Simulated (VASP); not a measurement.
Calculation: PBE GGA, VASP's PBE PAW potentials (set 64) (plane waves; VASP 6.6.1).

VASP input:

### INCAR
```
EDIFFG=-0.03   ! ionic stop
GGA=PE
LREAL=Auto
NSW=60
ALGO=Fast   ! Davidson, then RMM-DIIS
LCHARG=.FALSE.
NELM=100
LMAXMIX=4   ! l cut-off of mixed one-centre charges
ISIF=2   ! forces and stress, cell fixed
NELMIN=4
LASPH=.TRUE.   ! aspherical one-centre terms
ISYM=0
ISMEAR=1   ! Methfessel-Paxton
ENCUT=400   ! plane-wave cut-off (eV)
IBRION=2   ! conjugate gradients
PREC=Normal
SIGMA=0.1   ! width (eV)
LWAVE=.FALSE.
SYSTEM=Ag30Cu
EDIFF=1E-5   ! SCF stop (eV)
```

File POSCAR:
```
Ag30Cu
1
    8.2949456052     0.0000000000     0.0000000000
    0.0000000000     8.2949456052    -0.0000000000
   -0.0000000000    -0.0000000000     8.2949456052
Ag Cu
30 1
Direct
  0.4964090000   0.0000140000  -0.0000310000
  0.7473140000   0.2473750000  -0.0020640000
  0.7494020000  -0.0018480000   0.2469490000
 -0.0011330000  -0.0024440000   0.0027770000
  0.2533080000   0.2466170000   0.0014600000
  0.5005340000   0.5029190000   0.0012240000
  0.7503510000   0.7514850000  -0.0008330000
  0.2514260000   0.0023830000   0.2497480000
  0.7475770000   0.5001550000   0.2532680000
  0.5010970000   0.0026470000   0.5034540000
  0.7476930000   0.2481160000   0.5027390000
  0.7529800000   0.0018940000   0.7488770000
 -0.0002670000   0.5008110000  -0.0000270000
  0.2498380000   0.7495270000   0.0027170000
 -0.0022930000   0.2513770000   0.2514930000
  0.2531190000   0.4966220000   0.2510790000
  0.5010130000   0.7497190000   0.2467220000
 -0.0033850000  -0.0024240000   0.5021600000
  0.2475250000   0.2473500000   0.4989210000
  0.7498860000   0.7514500000   0.5022090000
  0.2482890000   0.0030030000   0.7465000000
  0.4990840000   0.2477970000   0.7488470000
  0.7495900000   0.4999860000   0.7493720000
 -0.0020960000   0.7479220000   0.2480360000
  0.0016800000   0.4993830000   0.5006150000
  0.2499580000   0.7494870000   0.5017220000
  0.0004120000   0.2485520000   0.7534530000
  0.2479820000   0.4973500000   0.7508430000
  0.4999410000   0.7476760000   0.7471340000
  0.0002900000   0.7484550000   0.7470880000
  0.5032310000   0.5022280000   0.5035450000
```

**KPOINTS**
```
Automatic mesh
0
Monkhorst
 2 2 2
0 0 0
```

POTCAR, in this order: Ag Cu (PBE.64 set). Program: vasp_std.

Output of the run:

### OSZICAR
```
...
       N       E                     dE             d eps       ncg     rms          rms(c)
DAV:   1    -0.828910722496E+02    0.15373E-01   -0.11641E+02  1632   0.221E+01    0.662E-01
RMM:   2    -0.829535478803E+02   -0.62476E-01   -0.65891E-01  2024   0.356E+00    0.550E-01
RMM:   3    -0.829677513703E+02   -0.14203E-01   -0.18297E-01  2092   0.132E+00    0.346E-01
RMM:   4    -0.829688791612E+02   -0.11278E-02   -0.27041E-02  1901   0.396E-01    0.248E-01
RMM:   5    -0.829679495845E+02    0.92958E-03   -0.35620E-03  1847   0.156E-01    0.828E-02
RMM:   6    -0.829679575725E+02   -0.79879E-05   -0.89881E-04  2001   0.968E-02    0.268E-02
RMM:   7    -0.829679319334E+02    0.25639E-04   -0.14429E-04  1510   0.296E-02    0.130E-02
RMM:   8    -0.829679322966E+02   -0.36319E-06   -0.64793E-05  1544   0.200E-02
   3 F= -.82967932E+02 E0= -.82961496E+02  d E =-.122797E+00
       N       E                     dE             d eps       ncg     rms          rms(c)
DAV:   1    -0.829675417067E+02    0.39023E-03   -0.13797E+00  1696   0.240E+00    0.662E-02
RMM:   2    -0.829682528377E+02   -0.71113E-03   -0.73581E-03  1991   0.383E-01    0.453E-02
RMM:   3    -0.829684286510E+02   -0.17581E-03   -0.19150E-03  1936   0.140E-01    0.387E-02
RMM:   4    -0.829684423368E+02   -0.13686E-04   -0.33154E-04  1727   0.541E-02    0.253E-02
RMM:   5    -0.829684325109E+02    0.98259E-05   -0.42097E-05  1246   0.191E-02
   4 F= -.82968433E+02 E0= -.82961931E+02  d E =-.123297E+00
       N       E                     dE             d eps       ncg     rms          rms(c)
DAV:   1    -0.829683411279E+02    0.10121E-03   -0.11248E-01  1696   0.685E-01    0.182E-02
RMM:   2    -0.829683947245E+02   -0.53597E-04   -0.55088E-04  1787   0.126E-01    0.108E-02
RMM:   3    -0.829684196816E+02   -0.24957E-04   -0.24378E-04  1516   0.537E-02    0.106E-02
RMM:   4    -0.829684204793E+02   -0.79763E-06   -0.27105E-05   947   0.222E-02
   5 F= -.82968420E+02 E0= -.82961937E+02  d E =-.123285E+00
       N       E                     dE             d eps       ncg     rms          rms(c)
DAV:   1    -0.829730308722E+02   -0.46112E-02   -0.55789E+00  1664   0.484E+00    0.134E-01
RMM:   2    -0.829760002349E+02   -0.29694E-02   -0.31722E-02  1879   0.865E-01    0.138E-01
RMM:   3    -0.829769537067E+02   -0.95347E-03   -0.12108E-02  1968   0.356E-01    0.628E-02
RMM:   4    -0.829770934497E+02   -0.13974E-03   -0.20573E-03  1980   0.121E-01    0.531E-02
RMM:   5    -0.829770425472E+02    0.50903E-04   -0.15209E-04  1660   0.343E-02    0.269E-02
RMM:   6    -0.829770344382E+02    0.81089E-05   -0.88446E-05  1621   0.300E-02
   6 F= -.82977034E+02 E0= -.82970726E+02  d E =-.861396E-02
       N       E                     dE             d eps       ncg     rms          rms(c)
DAV:   1    -0.829772250814E+02   -0.18253E-03   -0.61025E+00  1664   0.507E+00    0.142E-01
RMM:   2    -0.829805213861E+02   -0.32963E-02   -0.35282E-02  1900   0.901E-01    0.146E-01
RMM:   3    -0.829815328477E+02   -0.10115E-02   -0.13063E-02  2005   0.364E-01    0.667E-02
RMM:   4    -0.829816617987E+02   -0.12895E-03   -0.20060E-03  1948   0.119E-01    0.555E-02
RMM:   5    -0.829816053114E+02    0.56487E-04   -0.17036E-04  1677   0.364E-02    0.256E-02
RMM:   6    -0.829815999513E+02    0.53601E-05   -0.82695E-05  1609   0.306E-02
   7 F= -.82981600E+02 E0= -.82975487E+02  d E =-.131795E-01
       N       E                     dE             d eps       ncg     rms          rms(c)
DAV:   1    -0.829814509247E+02    0.15439E-03   -0.99595E-01  1664   0.205E+00    0.556E-02
RMM:   2    -0.829819725579E+02   -0.52163E-03   -0.55550E-03  1885   0.364E-01    0.506E-02
RMM:   3    -0.829821378463E+02   -0.16529E-03   -0.19648E-03  1835   0.147E-01    0.275E-02
RMM:   4    -0.829821694064E+02   -0.31560E-04   -0.42517E-04  1800   0.608E-02    0.219E-02
RMM:   5    -0.829821626771E+02    0.67292E-05   -0.23449E-05  1000   0.145E-02
   8 F= -.82982163E+02 E0= -.82976129E+02  d E =-.137422E-01
       N       E                     dE             d eps       ncg     rms          rms(c)
DAV:   1    -0.829829746950E+02   -0.80529E-03   -0.27250E+00  1680   0.336E+00    0.808E-02
RMM:   2    -0.829845083152E+02   -0.15336E-02   -0.16033E-02  1749   0.662E-01    0.114E-01
RMM:   3    -0.829851005600E+02   -0.59224E-03   -0.75505E-03  1820   0.291E-01    0.419E-02
RMM:   4    -0.829851888804E+02   -0.88320E-04   -0.11978E-03  2078   0.103E-01    0.403E-02
RMM:   5    -0.829851594011E+02    0.29479E-04   -0.92467E-05  1456   0.297E-02    0.250E-02
RMM:   6    -0.829851462263E+02    0.13175E-04   -0.12680E-04  1656   0.288E-02    0.115E-02
RMM:   7    -0.829851450206E+02    0.12057E-05   -0.11354E-05   949   0.177E-02
   9 F= -.82985145E+02 E0= -.82979207E+02  d E =-.298234E-02
       N       E                     dE             d eps       ncg     rms          rms(c)
DAV:   1    -0.829851204845E+02    0.25742E-04   -0.21492E+00  1672   0.298E+00    0.702E-02
RMM:   2    -0.829863114997E+02   -0.11910E-02   -0.12497E-02  1756   0.585E-01    0.100E-01
RMM:   3    -0.829867624755E+02   -0.45098E-03   -0.57506E-03  1818   0.255E-01    0.387E-02
RMM:   4    -0.829868327479E+02   -0.70272E-04   -0.97264E-04  2055   0.930E-02    0.377E-02
RMM:   5    -0.829868048289E+02    0.27919E-04   -0.73909E-05  1350   0.273E-02    0.223E-02
RMM:   6    -0.829867953888E+02    0.94401E-05   -0.11125E-04  1655   0.267E-02    0.113E-02
RMM:   7    -0.829867938307E+02    0.15581E-05   -0.88832E-06   946   0.156E-02
  10 F= -.82986794E+02 E0= -.82980940E+02  d E =-.463115E-02
       N       E                     dE             d eps       ncg     rms          rms(c)
DAV:   1    -0.829795604917E+02    0.72349E-02   -0.85941E+00  1652   0.597E+00    0.153E-01
RMM:   2    -0.829849269617E+02   -0.53665E-02   -0.56415E-02  1717   0.124E+00    0.231E-01
RMM:   3    -0.829871288406E+02   -0.22019E-02   -0.28900E-02  1844   0.558E-01    0.810E-02
RMM:   4    -0.829874348457E+02   -0.30601E-03   -0.41652E-03  2193   0.187E-01    0.793E-02
RMM:   5    -0.829873365384E+02    0.98307E-04   -0.26978E-04  1684   0.436E-02    0.550E-02
RMM:   6    -0.829872649714E+02    0.71567E-04   -0.54483E-04  1768   0.597E-02    0.270E-02
RMM:   7    -0.829872602655E+02    0.47059E-05   -0.48173E-05  1237   0.361E-02
  11 F= -.82987260E+02 E0= -.82981582E+02  d E =-.509759E-02
       N       E                     dE             d eps       ncg     rms          rms(c)
DAV:   1    -0.829863073648E+02    0.95761E-03   -0.15434E+00  1672   0.253E+00    0.532E-02
RMM:   2    -0.829871101940E+02   -0.80283E-03   -0.82320E-03  1714   0.487E-01    0.669E-02
RMM:   3    -0.829874979035E+02   -0.38771E-03   -0.42932E-03  1769   0.219E-01    0.287E-02
RMM:   4    -0.829875468495E+02   -0.48946E-04   -0.64592E-04  2071   0.769E-02    0.264E-02
RMM:   5    -0.829875324153E+02    0.14434E-04   -0.46352E-05  1135   0.204E-02    0.165E-02
RMM:   6    -0.829875277135E+02    0.47018E-05   -0.52688E-05  1380   0.205E-02
  12 F= -.82987528E+02 E0= -.82981767E+02  d E =-.536504E-02
       N       E                     dE             d eps       ncg     rms          rms(c)
DAV:   1    -0.829867757624E+02    0.75665E-03   -0.27988E+00  1652   0.341E+00    0.799E-02
RMM:   2    -0.829883422916E+02   -0.15665E-02   -0.16375E-02  1732   0.692E-01    0.112E-01
RMM:   3    -0.829889812005E+02   -0.63891E-03   -0.78652E-03  1788   0.302E-01    0.450E-02
RMM:   4    -0.829890799580E+02   -0.98758E-04   -0.13380E-03  2116   0.109E-01    0.432E-02
RMM:   5    -0.829890415650E+02    0.38393E-04   -0.88745E-05  1539   0.297E-02    0.264E-02
RMM:   6    -0.829890315265E+02    0.10039E-04   -0.17384E-04  1669   0.326E-02    0.171E-02
RMM:   7    -0.829890276697E+02    0.38568E-05   -0.11836E-05   955   0.177E-02
  13 F= -.82989028E+02 E0= -.82983145E+02  d E =-.149996E-02
```

OUTCAR:
```
------------------------ aborting loop because EDIFF is reached ----------------------------------------
  FORCE on cell =-STRESS in cart. coord.  units (eV):
  Direction    XX          YY          ZZ          XY          YZ          ZX
  --------------------------------------------------------------------------------------
  Total       -2.8100423     -3.1767796     -3.1657079     -0.0097419      0.4463124     -0.0004899
  in kB       -7.8882891     -8.9177858     -8.8867056     -0.0273473      1.2528783     -0.0013753
  external PRESSURE =      -8.5642601 kB  Pullay stress =       0.0000000 kB
  volume of cell :      570.74
      direct lattice vectors                 reciprocal lattice vectors
     8.294945605  0.000000000  0.000000000     0.120555341  0.000000000  0.000000000
     0.000000000  8.294945605  0.000000000     0.000000000  0.120555341  0.000000000
     0.000000000  0.000000000  8.294945605     0.000000000  0.000000000  0.120555341
 POSITION                                       TOTAL-FORCE (eV/Angst)
 -----------------------------------------------------------------------------------
      4.14351      8.27897      8.28291         0.000006      0.005167      0.011698
      6.21664      2.07628      0.00287         0.013608     -0.009472     -0.003124
      6.21672      8.29207      2.07874         0.013413      0.000900     -0.006043
      8.29210      0.00694      0.01320         0.002584      0.000136      0.002756
      2.07239      2.07649      0.00118        -0.010760     -0.011237      0.003640
      4.14492      4.14252      8.29268         0.003178      0.008069     -0.004992
      6.20810      6.20783      0.01471         0.000340     -0.000393      0.002429
      2.07134      8.29032      2.08121        -0.009374      0.003617     -0.011042
      6.15349      4.12241      2.11220        -0.004090      0.006067     -0.005094
      4.14461      8.29200      4.14672         0.003492     -0.012408      0.003270
      6.16350      2.10210      4.12982        -0.013978     -0.001597      0.013373
      6.20514      0.00730      6.21556         0.009140      0.007937      0.000353
      8.29336      4.12870      0.02383        -0.002036     -0.007730      0.004047
      2.08333      6.20554      0.01501        -0.005341      0.006499      0.003819
      8.29455      2.07592      2.08208        -0.008054     -0.008244     -0.013220
      2.13846      4.11995      2.11395         0.001694      0.009162     -0.007094
      4.14608      6.19278      2.10242        -0.002728     -0.002060     -0.002759
      8.29048      0.01330      4.13508         0.003423      0.002384     -0.006493
      2.12567      2.10136      4.13320         0.012235     -0.002260      0.005615
      6.18162      6.18683      4.14107         0.000065      0.000589     -0.006654
      2.08209      0.00626      6.21388        -0.001902      0.003599      0.003227
      4.14513      2.09717      6.19477         0.000530      0.001938      0.000357
      6.18218      4.13633      6.19251         0.005591     -0.008235      0.000283
      8.29239      6.20408      2.08215         0.002043     -0.006871     -0.001270
      8.29147      4.12573      4.13062         0.002686     -0.003238     -0.000532
      2.10981      6.18365      4.14000        -0.003811      0.006480     -0.002691
      8.29224      2.07432      6.21325        -0.000573      0.004232     -0.005126
      2.10832      4.13597      6.19155        -0.005439     -0.006304      0.002752
      4.14597      6.19981      6.20391        -0.005169      0.000711      0.004441
      8.29340      6.21505      6.22074        -0.001734     -0.005781     -0.002494
      4.14573      4.22783      4.23659         0.000961      0.018345      0.016566
 -----------------------------------------------------------------------------------
    total drift:                                0.015802      0.027893     -0.000317
  FREE ENERGIE OF THE ION-ELECTRON SYSTEM (eV)
  ---------------------------------------------------
  free  energy   TOTEN  =       -82.9890276697 eV

  energy  without entropy=      -82.9713790816  energy(sigma->0) =      -82.98314481

 reached required accuracy - stopping structural energy minimisation
```
(Selected blocks of OUTCAR.)

CONTCAR:
```
Ag30Cu
   1.00000000000000
     8.2949456052000006    0.0000000000000000    0.0000000000000000
     0.0000000000000000    8.2949456052000006    0.0000000000000000
     0.0000000000000000    0.0000000000000000    8.2949456052000006
  Ag              Cu
    30     1
Direct
     0.4995219610988870    0.9980739104752808    0.9985496271530133
     0.7494486459946914    0.2503062326311857    0.0003457535177769
     0.7494590728694847    0.9996528528051478    0.2506032844723339
     0.9996572925916968    0.0008369690906834    0.0015910795985720
     0.2498376852681623    0.2503317482979471    0.0001425840517537
     0.4996923288069929    0.4994033806128866    0.9997270720326336
     0.7484193220918969    0.7483865017669408    0.0017728896277219
     0.2497115818403408    0.9994426087205119    0.2509006097973632
     0.7418364116917427    0.4969781629691222    0.2546373042944907
     0.4996550583880532    0.9996451822224417    0.4999097690064311
     0.7430433123279931    0.2534188061070254    0.4978716538660617
     0.7480627645252580    0.0008802249417155    0.7493194509938546
     0.9998092652895814    0.4977367354623566    0.0028732687412369
     0.2511570978996217    0.7481115292219881    0.0018096822046894
     0.9999517140440612    0.2502638399125883    0.2510059097923072
     0.2578026542754234    0.4966824026524206    0.2548476698902751
     0.4998324881444334    0.7465725503717636    0.2534578153894029
     0.9994611535715245    0.0016033343117773    0.4985058450766515
     0.2562602970806947    0.2533302968085876    0.4982795638552557
     0.7452274872044103    0.7458559893454536    0.4992282505102474
     0.2510066717635352    0.0007545419929343    0.7491166072272841
     0.4997174358549225    0.2528248340429392    0.7468129544784526
     0.7452947797941060    0.4986561403859722    0.7465401132024597
     0.9996917455201888    0.7479347144562537    0.2510138419832089
     0.9995812318607376    0.4973793690675999    0.4979685542084496
     0.2543489969836898    0.7454723122285545    0.4990996302924692
     0.9996737500635090    0.2500704073507419    0.7490403583734350
     0.2541696513826802    0.4986131608615981    0.7464242591609089
     0.4998192870076263    0.7474198423687055    0.7479141874982463
     0.9998141291672832    0.7492580696234701    0.7499436794479535
     0.4997897255967710    0.5096873488934094    0.5107437302550655
```

The cell is a supercell with a defect, built from Ag (fcc): Cu into a Ag vacancy. The run is not spin-polarised, so no state with unpaired spins was tried.
